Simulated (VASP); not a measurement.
# SrCd in VASP: a series of runs

SrCd is run at these levels: PBEsol; tasks: single point.

Program: VASP 6.6.1. These are calculated values, not measurements. Logs are shortened: lines on timing, memory, paths and dates and some standing lists are left out, and cuts for length are marked.

## 1. The cell of the first run

The structure is cubic, space group Pm-3m (No. 221). The conventional cell has a = 3.973 Å, b = 3.973 Å, c = 3.973 Å, α = 90.00°, β = 90.00°, γ = 90.00°. Sr (site symmetry m-3m) has 8 Cd at 3.44 Å and 6 Sr at 3.97 Å within 4.5 Å. Within 4.5 Å of Cd (site symmetry m-3m) lie 8 Sr at 3.44 Å and 6 Cd at 3.97 Å.

## 2. Single point, PBEsol (31.35 Å³/atom)

The input, INCAR:

```
PREC = Accurate
ENCUT = 500
EDIFF = 1E-6
ISMEAR = 0
SIGMA = 0.05
LREAL = F
LASPH = T
NELM = 120
ALGO = Normal
ISIF = 2
LWAVE = F
LCHARG = F
GGA = PS
NBANDS = 18
GGA_COMPAT = F
```

The input, KPOINTS:

```
regular mesh
0
Gamma
  8 8 8
```

The input, POSCAR:

```
SrCd
1.0
    3.9725352503      0.0000000000      0.0000000000
    0.0000000000      3.9725352503      0.0000000000
    0.0000000000      0.0000000000      3.9725352503
Sr Cd
1 1
Direct
    0.0000000000      0.0000000000      0.0000000000
    0.5000000000      0.5000000000      0.5000000000
```

Potentials or basis: VASP PAW PBE potentials, release 64 (Sr_sv, Cd).

Command:

```console
> cat potpaw_PBE.64/Sr_sv/POTCAR potpaw_PBE.64/Cd/POTCAR > POTCAR
> mpirun -np 1 vasp_std > vasp.out
```

OUTCAR:

```text
PREC = Accurate
   ENCUT = 500
   EDIFF = 1E-6
   ISMEAR = 0
   LREAL = F
   LASPH = T
   NELM = 120
   ISIF = 2
   GGA = PS

 ion  position               nearest neighbor table
   1  0.000  0.000  0.000-   2 3.44   2 3.44   2 3.44   2 3.44   2 3.44   2 3.44   2 3.44   2 3.44

   2  0.500  0.500  0.500-   1 3.44   1 3.44   1 3.44   1 3.44   1 3.44   1 3.44   1 3.44   1 3.44

  LATTYP: Found a simple cubic cell.
 ALAT       =     3.9725352503

  Lattice vectors:

 A1 = (   3.9725352503,   0.0000000000,   0.0000000000)
 A2 = (   0.0000000000,   3.9725352503,   0.0000000000)
 A3 = (   0.0000000000,   0.0000000000,   3.9725352503)

Analysis of symmetry for initial positions (statically):
=====================================================================
 Subroutine PRICEL returns:
 Original cell was already a primitive cell.

 Routine SETGRP: Setting up the symmetry group for a
 simple cubic supercell.

 Subroutine GETGRP returns: Found 48 space group operations
 (whereof 48 operations were pure point group operations)
 out of a pool of 48 trial point group operations.

The static configuration has the point symmetry O_h .

Analysis of symmetry for dynamics (positions and initial velocities):
=====================================================================
 Subroutine PRICEL returns:
 Original cell was already a primitive cell.

 Routine SETGRP: Setting up the symmetry group for a
 simple cubic supercell.

 Subroutine GETGRP returns: Found 48 space group operations
 (whereof 48 operations were pure point group operations)
 out of a pool of 48 trial point group operations.

The dynamic configuration has the point symmetry O_h .

 Subroutine INISYM returns: Found 48 space group operations
 (whereof 48 operations are pure point group operations),
 and found     1 'primitive' translations

----------------------------------------------------------------------------------------

                                     Primitive cell

  volume of cell :      62.6907

  direct lattice vectors                    reciprocal lattice vectors
     3.972535250  0.000000000  0.000000000     0.251728414  0.000000000  0.000000000
     0.000000000  3.972535250  0.000000000     0.000000000  0.251728414  0.000000000
     0.000000000  0.000000000  3.972535250     0.000000000  0.000000000  0.251728414

  length of vectors
     3.972535250  3.972535250  3.972535250     0.251728414  0.251728414  0.251728414

  position of ions in fractional coordinates (direct lattice)
     0.000000000  0.000000000  0.000000000
     0.500000000  0.500000000  0.500000000

  ion indices of the primitive-cell ions
   primitive index   ion index
                 1           1
                 2           2

----------------------------------------------------------------------------------------

 KPOINTS: regular mesh

Automatic generation of k-mesh.
 Grid dimensions read from file:
 generate k-points for:    8    8    8

 Generating k-lattice:

  Cartesian coordinates                     Fractional coordinates (reciprocal lattice)
     0.031466052  0.000000000  0.000000000     0.125000000  0.000000000  0.000000000
     0.000000000  0.031466052  0.000000000     0.000000000  0.125000000  0.000000000
     0.000000000  0.000000000  0.031466052     0.000000000  0.000000000  0.125000000

  Length of vectors
     0.031466052  0.031466052  0.031466052

  Shift w.r.t. Gamma in fractional coordinates (k-lattice)
     0.000000000  0.000000000  0.000000000

 Subroutine IBZKPT returns following result:
 ===========================================

 Found     35 irreducible k-points:

 Following reciprocal coordinates:
            Coordinates               Weight
  0.000000  0.000000  0.000000      1.000000
  0.125000  0.000000  0.000000      6.000000
  0.250000  0.000000  0.000000      6.000000
  0.375000  0.000000  0.000000      6.000000
  0.500000  0.000000  0.000000      3.000000
  0.125000  0.125000  0.000000     12.000000
[... 16 lines left out ...]
  0.375000  0.375000  0.125000     24.000000
  0.500000  0.375000  0.125000     24.000000
 [... further k-points ...]
   k-points           NKPTS =     35   k-points in BZ     NKDIM =     35   number of bands    NBANDS=     18
   number of dos      NEDOS =    301   number of ions     NIONS =      2
   total plane-waves  NPLWV =  27000
   dimension x,y,z NGX =    30 NGY =   30 NGZ =   30
   dimension x,y,z NGXF=    60 NGYF=   60 NGZF=   60
   ions per type =               1   1
   NGX,Y,Z   is equivalent  to a cutoff of  12.55, 12.55, 12.55 a.u.
   NGXF,Y,Z  is equivalent  to a cutoff of  25.11, 25.11, 25.11 a.u.
 SYSTEM =  unknown system
   PREC   = accura    normal or accurate (medium, high low for compatibility)
   ISTART =      0    job   : 0-new  1-cont  2-samecut
   ICHARG =      2    charge: 1-file 2-atom 10-const
   ISPIN  =      1    spin polarized calculation?
   LNONCOLLINEAR =      F non collinear calculations
   LSORBIT =      F    spin-orbit coupling
   LASPH  =      T    aspherical Exc in radial PAW
   ENCUT  =  500.0 eV  36.75 Ry    6.06 a.u.   7.24  7.24  7.24*2*pi/ulx,y,z
   NELM   =    120;   NELMIN=  2; NELMDL= -5     # of ELM steps
   EDIFF  = 0.1E-05   stopping-criterion for ELM
   LREAL  =      F    real-space projection
   EDIFFG = 0.1E-04   stopping-criterion for IOM
   NSW    =      0    number of steps for IOM
   IBRION =     -1    ionic relax: 0-MD 1-quasi-New 2-CG
   NFREE  =      0    steps in history (QN), initial steepest desc. (CG)
   ISIF   =      2    stress and relaxation
   ISYM   =      2    0-nonsym 1-usesym 2-fastsym
   POTIM  = 0.5000    time-step for ionic-motion
   TEBEG  =    0.0;   TEEND  =   0.0 temperature during run
   PSTRESS=    0.0 pullay stress
   NELECT =      22.0000    total number of electrons
   NUPDOWN=      -1.0000    fix difference up-down
   EMIN   =  10.00;   EMAX   =-10.00  energy-range for DOS
   EFERMI =   0.00;   METHOD = LEGACY
   ISMEAR =     0;   SIGMA  =   0.05  broadening in eV -4-tet -1-fermi 0-gaus
   EFERMI_NEDOS =   21; number of points for ismear=-14 and -15
   IALGO  =     38    algorithm
   IMIX   =      4    mixing-type and parameters
     AMIX     =   0.40;   BMIX     =  1.00
     AMIX_MAG =   1.60;   BMIX_MAG =  1.00
  volume/ion in A,a.u.               =      31.35       211.53
  Fermi-wavevector in a.u.,A,eV,Ry     =   1.154732  2.182128 18.142098  1.333407
  Thomas-Fermi vector in A             =   2.291366
   LORBIT       =      0    0 simple, 1 ext, 2 COOP (PROOUT), +10 PAW based schemes
   GGA     = PS    functional components
   LHFCALC =     F    Hartree Fock is set to
   AEXX    =    0.0000 exact exchange contribution
   IVDW    =     0    specifies the selected vdW correction
   LEPSILON=     F    determine dielectric tensor
   LRPA    =     F    only Hartree local field effects (RPA)
 non-spin polarized calculation
 Gauss-broadening in eV      SIGMA  =   0.05
  energy-cutoff  :      500.00
  volume of cell :       62.69
 maximum number of plane-waves:      1622
 NGX is ok and might be reduce to    30
   NGX = 15   NGY = 15   NGZ = 15

 number of electron      22.0000008 magnetization

 Free energy of the ion-electron system (eV)
  ---------------------------------------------------
  ext. energy  EPLUGINS =         0.00000000
  ---------------------------------------------------
  free energy    TOTEN  =        -3.67024387 eV

  energy without entropy =       -3.66729320  energy(sigma->0) =       -3.66876853

 E-fermi :   2.2967     XC(G=0):  -9.3827

 val. band max:        2.2699867967   @ k =   0.2500   0.1250   0.0000
 cond. band min:       2.3165547834   @ k =   0.3750   0.3750   0.1250
 fundamental gap:      0.0465679867
 Fermi energy:         2.2966610099

 k-point     1 :       0.0000    0.0000    0.0000
  band No.  band energies     occupation
      1     -33.3696      2.00000
      2     -15.3279      2.00000
      3     -15.3279      2.00000
      4     -15.3279      2.00000
      5      -6.3842      2.00000
      6      -6.3842      2.00000
[... 10 lines left out ...]
     17       7.5851      0.00000
     18       7.5851      0.00000

 k-point     2 :       0.1250    0.0000    0.0000
  band No.  band energies     occupation
      1     -33.3676      2.00000
      2     -15.3664      2.00000
      3     -15.3252      2.00000
      4     -15.3252      2.00000
      5      -6.3798      2.00000
      6      -6.3570      2.00000
[... 10 lines left out ...]
     17       8.1992      0.00000
     18       8.1992      0.00000

 k-point     3 :       0.2500    0.0000    0.0000
  band No.  band energies     occupation
      1     -33.3628      2.00000
      2     -15.4575      2.00000
      3     -15.3185      2.00000
      4     -15.3185      2.00000
      5      -6.3690      2.00000
      6      -6.2917      2.00000
[... 10 lines left out ...]
     17       9.2550      0.00000
     18       9.2550      0.00000

 k-point     4 :       0.3750    0.0000    0.0000
  band No.  band energies     occupation
      1     -33.3580      2.00000
      2     -15.5462      2.00000
      3     -15.3119      2.00000
      4     -15.3119      2.00000
      5      -6.3582      2.00000
      6      -6.2493      2.00000
[... 10 lines left out ...]
     17       9.7941      0.00000
     18      10.4699      0.00000

 k-point     5 :       0.5000    0.0000    0.0000
  band No.  band energies     occupation
      1     -33.3559      2.00000
      2     -15.5823      2.00000
      3     -15.3091      2.00000
      4     -15.3091      2.00000
      5      -6.3537      2.00000
      6      -6.2539      2.00000
[... 10 lines left out ...]
     17       9.4720      0.00000
     18      10.3035      0.00000

 k-point     6 :       0.1250    0.1250    0.0000
  band No.  band energies     occupation
      1     -33.3656      2.00000
      2     -15.3668      2.00000
      3     -15.3593      2.00000
      4     -15.3223      2.00000
      5      -6.3649      2.00000
      6      -6.3411      2.00000
[... 10 lines left out ...]
     17       7.9304      0.00000
     18       8.8007      0.00000

 k-point     7 :       0.2500    0.1250    0.0000
  band No.  band energies     occupation
      1     -33.3608      2.00000
      2     -15.4530      2.00000
      3     -15.3546      2.00000
      4     -15.3153      2.00000
      5      -6.3517      2.00000
      6      -6.2802      2.00000
[... 10 lines left out ...]
     17       8.4695      0.00000
     18       9.7150      0.00000

 k-point     8 :       0.3750    0.1250    0.0000
  band No.  band energies     occupation
      1     -33.3560      2.00000
      2     -15.5402      2.00000
      3     -15.3467      2.00000
      4     -15.3082      2.00000
      5      -6.3419      2.00000
      6      -6.2683      2.00000
[... 10 lines left out ...]
     17       9.2681      0.00000
     18      10.1633      0.00000
[... 229 lines left out ...]
     17       9.2794      0.00000
     18      10.1427      0.00000

 k-point    20 :       0.2500    0.2500    0.1250
  band No.  band energies     occupation
      1     -33.3542      2.00000
      2     -15.4433      2.00000
      3     -15.4306      2.00000
      4     -15.3425      2.00000
      5      -6.2988      2.00000
      6      -6.2830      2.00000
[... 10 lines left out ...]
     17       8.2904      0.00000
     18       9.8266      0.00000

 k-point    21 :       0.3750    0.2500    0.1250
  band No.  band energies     occupation
      1     -33.3495      2.00000
      2     -15.5207      2.00000
      3     -15.4254      2.00000
      4     -15.3340      2.00000
      5      -6.3141      2.00000
      6      -6.2877      2.00000
[... 10 lines left out ...]
     17       8.5523      0.00000
     18       9.6819      0.00000

 k-point    22 :       0.5000    0.2500    0.1250
  band No.  band energies     occupation
      1     -33.3476      2.00000
      2     -15.5545      2.00000
      3     -15.4210      2.00000
      4     -15.3304      2.00000
      5      -6.3272      2.00000
      6      -6.2848      2.00000
[... 10 lines left out ...]
     17       8.6884      0.00000
     18       9.5993      0.00000

 k-point    23 :       0.3750    0.3750    0.1250
  band No.  band energies     occupation
      1     -33.3449      2.00000
      2     -15.5095      2.00000
      3     -15.5034      2.00000
      4     -15.3249      2.00000
      5      -6.3472      2.00000
      6      -6.2837      2.00000
[... 10 lines left out ...]
     17       8.5431      0.00000
     18       9.1162      0.00000

 k-point    24 :       0.5000    0.3750    0.1250
  band No.  band energies     occupation
      1     -33.3430      2.00000
      2     -15.5394      2.00000
      3     -15.5006      2.00000
      4     -15.3212      2.00000
      5      -6.3609      2.00000
      6      -6.2879      2.00000
[... 10 lines left out ...]
     17       8.7021      0.00000
     18       9.2592      0.00000

 [... further k-points ...]

------------------------ aborting loop because EDIFF is reached ----------------------------------------

  FORCE on cell =-STRESS in cart. coord.  units (eV):
  Direction    XX          YY          ZZ          XY          YZ          ZX
  --------------------------------------------------------------------------------------
  -------------------------------------------------------------------------------------
  Total        0.0305580      0.0305580      0.0305580      0.0000000      0.0000000     -0.0000000
  in kB        0.7809658      0.7809658      0.7809658      0.0000000      0.0000000     -0.0000000
  external PRESSURE =       0.7809658 kB  Pullay stress =       0.0000000 kB

 VOLUME and BASIS-vectors are now :
 -----------------------------------------------------------------------------
  energy-cutoff  :      500.00
  volume of cell :       62.69
      direct lattice vectors                 reciprocal lattice vectors
     3.972535250  0.000000000  0.000000000     0.251728414  0.000000000  0.000000000
     0.000000000  3.972535250  0.000000000     0.000000000  0.251728414  0.000000000
     0.000000000  0.000000000  3.972535250     0.000000000  0.000000000  0.251728414

 POSITION                                       TOTAL-FORCE (eV/Angst)
 -----------------------------------------------------------------------------------
      0.00000      0.00000      0.00000         0.000000      0.000000      0.000000
      1.98627      1.98627      1.98627         0.000000      0.000000      0.000000
 -----------------------------------------------------------------------------------
    total drift:                                0.000000      0.000000      0.000000

  FREE ENERGIE OF THE ION-ELECTRON SYSTEM (eV)
  ---------------------------------------------------
  free  energy   TOTEN  =        -3.6702438669 eV

  energy  without entropy=       -3.6672931984  energy(sigma->0) =       -3.66876853
```

It took 20 s on 1 thread of AMD EPYC 7R13 (Zen 3), shared host; peak memory 0.16 GiB.

What came out:

| Property | Result |
| --- | --- |
| Free energy | -3.6702 eV |
| Pressure | 0.1 GPa |
| Band gap on the k mesh | zero (bands 11 and 12 overlap by 2.17 eV) |

Levels at points of the mesh, in eV from the Fermi level:
```csv
k point,band 7,band 8,band 9,band 10,band 11,band 12,band 13,band 14,band 15,band 16
"(0.00, 0.00, 0.00)",-8.52,-8.52,-8.52,-5.94,1.30,1.30,4.06,4.06,4.06,5.29
"(0.50, 0.00, 0.00)",-8.55,-8.51,-8.50,-3.65,-2.51,1.69,2.23,2.23,5.34,6.27
"(0.50, 0.50, 0.00)",-8.59,-8.59,-8.38,-3.21,-0.03,-0.03,1.10,3.88,3.88,6.34
"(0.50, 0.50, 0.50)",-8.60,-8.38,-8.38,-0.87,-0.87,-0.87,-0.75,4.70,4.70,4.70
```

Caveat: the PAW data sets were made with another functional, which shifts forces and pressure a little.

## 3. Single point, PBEsol (32.20 Å³/atom)

This run uses another cell than the first one, of 32.20 Å³/atom.

The input, INCAR:

```
SYSTEM = SrCd
ALGO = Normal
EDIFF = 1E-6
ENCUT = 500
GGA = PS
GGA_COMPAT = .False.
ISIF = 2
ISMEAR = 0
LASPH = .True.
LCHARG = .False.
LREAL = .False.
LWAVE = .False.
NBANDS = 18
NELM = 120
PREC = Accurate
SIGMA = 0.05
```

The input, KPOINTS:

```
k-points
0
Gamma
  8 8 8
  0 0 0
```

The input, POSCAR:

```
SrCd
1.0
    4.0082846195      0.0000000000      0.0000000000
    0.0000000000      4.0082846195      0.0000000000
    0.0000000000      0.0000000000      4.0082846195
Sr Cd
1 1
Direct
    0.0000000000      0.0000000000      0.0000000000
    0.5000000000      0.5000000000      0.5000000000
```

Potentials or basis: VASP PAW PBE potentials, release 64 (Sr_sv, Cd).

Command:

```console
> cat potpaw_PBE.64/Sr_sv/POTCAR potpaw_PBE.64/Cd/POTCAR > POTCAR
> mpirun -np 1 vasp_std > vasp.out
```

Wall time 20 s (1 thread of AMD EPYC 7R13 (Zen 3), shared host); peak memory 0.16 GiB.

It converged, with:

```yaml
Free_energy: -3.6670 eV
Pressure: -0.7 GPa
Band_gap_on_the_k_mesh: zero (bands 11 and 12 overlap by 2.12 eV)
```

Levels at points of the mesh, in eV from the Fermi level:
| k point | band 8 | band 9 | band 10 | band 11 | band 12 | band 13 | band 14 | band 15 |
| --- | --- | --- | --- | --- | --- | --- | --- | --- |
| (0.00, 0.00, 0.00) | -8.49 | -8.49 | -5.84 | 1.31 | 1.31 | 3.98 | 3.98 | 3.98 |
| (0.50, 0.00, 0.00) | -8.47 | -8.46 | -3.63 | -2.46 | 1.71 | 2.22 | 2.22 | 5.25 |
| (0.50, 0.50, 0.00) | -8.55 | -8.36 | -3.16 | -0.04 | -0.04 | 1.07 | 3.83 | 3.83 |
| (0.50, 0.50, 0.50) | -8.35 | -8.35 | -0.81 | -0.81 | -0.81 | -0.80 | 4.57 | 4.57 |

Caveat: the PAW data sets were made with another functional, which shifts forces and pressure a little.

## 4. Single point, PBEsol

The input, INCAR:

```
PREC = Accurate
ENCUT = 500
EDIFF = 1E-6
ISMEAR = 0
SIGMA = 0.05
LREAL = False
LASPH = True
NELM = 120
ALGO = Normal
ISIF = 2
LWAVE = False
LCHARG = False
GGA = PS
NBANDS = 18
GGA_COMPAT = False
```

The input, KPOINTS:

```
regular mesh
0
Gamma
  8 8 8
```

The input, POSCAR:

```
SrCd
1.0
    3.9725352503      0.0000000000      0.0000000000
    0.0000000000      3.9725352503      0.0397253525
    0.0000000000      0.0397253525      3.9725352503
Sr Cd
1 1
Direct
    0.0000000000      0.0000000000      0.0000000000
    0.5000000000      0.5000000000      0.5000000000
```

Command:

```console
> cat potpaw_PBE.64/Sr_sv/POTCAR potpaw_PBE.64/Cd/POTCAR > POTCAR
> mpirun -np 1 vasp_std > vasp.out
```

It took 59 s on 1 thread of AMD EPYC 7R13 (Zen 3), shared host; peak memory 0.22 GiB.

It converged, with:

```
Free energy            : -3.6689 eV
Pressure               : 0.1 GPa
Band gap on the k mesh : zero (bands 11 and 12 overlap by 2.13 eV)
```

Stress tensor (GPa, compression positive):
```
 0.07  0.00  0.00
 0.00  0.09 -0.38
 0.00 -0.38  0.09
```

Levels at points of the mesh, in eV from the Fermi level:
```csv
k point,band 7,band 8,band 9,band 10,band 11,band 12,band 13,band 14,band 15,band 16
"(0.00, 0.00, 0.00)",-8.53,-8.52,-8.51,-5.94,1.30,1.30,4.06,4.06,4.07,5.27
"(0.50, 0.00, 0.00)",-8.54,-8.51,-8.49,-3.65,-2.51,1.70,2.16,2.31,5.33,6.27
"(0.00, 0.50, 0.00)",-8.55,-8.50,-8.49,-3.65,-2.51,1.68,2.23,2.25,5.34,6.27
"(0.50, 0.50, 0.00)",-8.59,-8.59,-8.38,-3.21,-0.03,-0.03,1.10,3.88,3.89,6.33
"(0.00, 0.50, 0.50)",-8.59,-8.58,-8.38,-3.21,-0.11,0.05,1.10,3.86,3.91,6.34
"(0.50, 0.50, 0.50)",-8.60,-8.38,-8.38,-0.91,-0.87,-0.84,-0.75,4.60,4.71,4.81
```

Caveat: the PAW data sets were made with another functional, which shifts forces and pressure a little.

## 5. Summary

| cell | gap on the mesh (eV) | pressure (GPa) |
| --- | --- | --- |
| a = 3.973 Å, 2 atoms | none | 0.1 |
| a = 4.008 Å, 2 atoms | none | -0.7 |
| a = 3.973 Å, angles 88.9, 90.0, 90.0°, 2 atoms | none | 0.1 |

Alike in all rows: task single point; level PBEsol; potentials or basis VASP PAW PBE potentials, release 64 (Sr_sv, Cd); no spin polarisation; k mesh 8 × 8 × 8; cutoff (eV) 500; smearing gaussian 0.05 eV.

Caveats: the PAW data sets were made with another functional, which shifts forces and pressure a little.

Total energies depend on the potentials used, so only differences within one code and one set of settings carry meaning.

The gap in the log of VASP goes by the Fermi energy; the results here count the filled bands.